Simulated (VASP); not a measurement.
OSZICAR of a VASP run on LaB₆ (cab6):

File OSZICAR:
```
       N       E                     dE             d eps       ncg     rms          rms(c)
DAV:   1     0.253552716497E+03    0.25355E+03   -0.12900E+04  1276   0.244E+03
DAV:   2     0.535323673124E+01   -0.24820E+03   -0.23723E+03  1580   0.354E+02
DAV:   3    -0.508382832918E+02   -0.56192E+02   -0.49671E+02  1992   0.178E+02
DAV:   4    -0.537426973495E+02   -0.29044E+01   -0.28639E+01  2102   0.487E+01
DAV:   5    -0.538606215694E+02   -0.11792E+00   -0.11670E+00  2102   0.728E+00    0.101E+01
DAV:   6    -0.490706947034E+02    0.47899E+01   -0.12289E+01  1832   0.238E+01    0.522E+00
DAV:   7    -0.487238029302E+02    0.34689E+00   -0.51967E+00  2204   0.152E+01    0.215E+00
DAV:   8    -0.487795257389E+02   -0.55723E-01   -0.21476E+00  2120   0.158E+01    0.138E+00
DAV:   9    -0.486873986886E+02    0.92127E-01   -0.26892E-01  2072   0.481E+00    0.601E-01
DAV:  10    -0.486721429523E+02    0.15256E-01   -0.14621E-01  2180   0.366E+00    0.979E-02
DAV:  11    -0.486732377041E+02   -0.10948E-02   -0.80490E-03  2096   0.738E-01    0.122E-01
DAV:  12    -0.486726789324E+02    0.55877E-03   -0.26817E-03  2150   0.611E-01    0.330E-02
DAV:  13    -0.486726439765E+02    0.34956E-04   -0.70854E-04  2190   0.213E-01    0.873E-03
DAV:  14    -0.486726408489E+02    0.31276E-05   -0.44632E-05  1966   0.600E-02    0.340E-03
DAV:  15    -0.486726407145E+02    0.13442E-06   -0.21053E-06  1616   0.148E-02
   1 F= -.40549765E+02 E0= -.40549906E+02  d E =-.405498E+02
```

Q: Which electronic solver shows in the log?

A: It is blocked Davidson (ALGO = Normal, or the opening steps of other solvers). The INCAR had ALGO = Normal.

Q: Can the final energy be trusted as converged?

A: The run converged. It stopped with EDIFF = 1E-6, NELM = 100, NSW = 40 and EDIFFG = -0.02 after 1 ionic step (PBE GGA, plane waves, VASP's PBE PAW potentials (set 64)).

The compound is LaB6 in the cab6 structure. It was relaxed first under an external pressure of 20 GPa, and this run keeps that pressure (PSTRESS = 200). F and E0 in the last line therefore include the PV term: they are enthalpies, while the last DAV line gives the energy without it. The electron count is odd and the run is not spin-polarised, which forces a metal.
